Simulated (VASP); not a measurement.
Computed with LDA (Ceperley-Alder, Perdew-Zunger), VASP's LDA PAW potentials (set 64) (plane waves; VASP).

A VASP calculation is set up with these files.

### INCAR
```
SYSTEM  =  Pb
PREC  =  Accurate; ENCUT  =  500; LREAL  =  .False.
LASPH  =  .True.
EDIFF  =  1E-6; NELM  =  100; ALGO  =  Normal
LMAXMIX  =  4
ISMEAR  =  1; SIGMA  =  0.1
IBRION  =  2; NSW  =  40; ISIF  =  3
EDIFFG  =  -0.02; PSTRESS  =  50
LWAVE  =  .False.; LCHARG  =  .False.
```

KPOINTS:
```
Automatic mesh
0
Gamma
13 13 13
0 0 0
```

POSCAR:
```
Pb
1
   -0.0000000000     2.3777381200     2.3777381200
    2.3777381200    -0.0000000000     2.3777381200
    2.3777381200     2.3777381200     0.0000000000
Pb
1
Direct
  0.0000000000   0.0000000000   0.0000000000
```

POTCAR, in this order: Pb_d (LDA.64 set). Program: vasp_std.

Unless said otherwise, spin-orbit coupling is left out, though it shifts the bands of the heavy elements here.

Predict the energy per atom (σ→0, without the pressure-volume term) and band gap (on the k-mesh).

* **energy per atom (σ→0)**: -4219 meV/atom
* **band gap (on the k-mesh)**: none (metal, semimetal or under 0.01 eV)

**OSZICAR**
```
...
DAV:   4    -0.423563281504E+01   -0.93430E-01   -0.93400E-01  2257   0.125E+01
DAV:   5    -0.423951138161E+01   -0.38786E-02   -0.38785E-02  2356   0.229E+00    0.691E-01
DAV:   6    -0.422406039811E+01    0.15451E-01   -0.20105E-02  2235   0.292E+00    0.324E-01
DAV:   7    -0.421951964250E+01    0.45408E-02   -0.81129E-03  2202   0.172E+00    0.847E-02
DAV:   8    -0.421912827336E+01    0.39137E-03   -0.36737E-04  2664   0.394E-01    0.805E-03
DAV:   9    -0.421912651097E+01    0.17624E-05   -0.67366E-06  2206   0.532E-02    0.403E-03
DAV:  10    -0.421912651647E+01   -0.54943E-08   -0.15923E-07  1218   0.516E-03
   1 F= -.33800888E+01 E0= -.33800126E+01  d E =-.338009E+01
```

The compound is Pb in the fcc structure. It was relaxed first under an external pressure of 5 GPa. F and E0 in the last line of OSZICAR include the pressure-volume term.
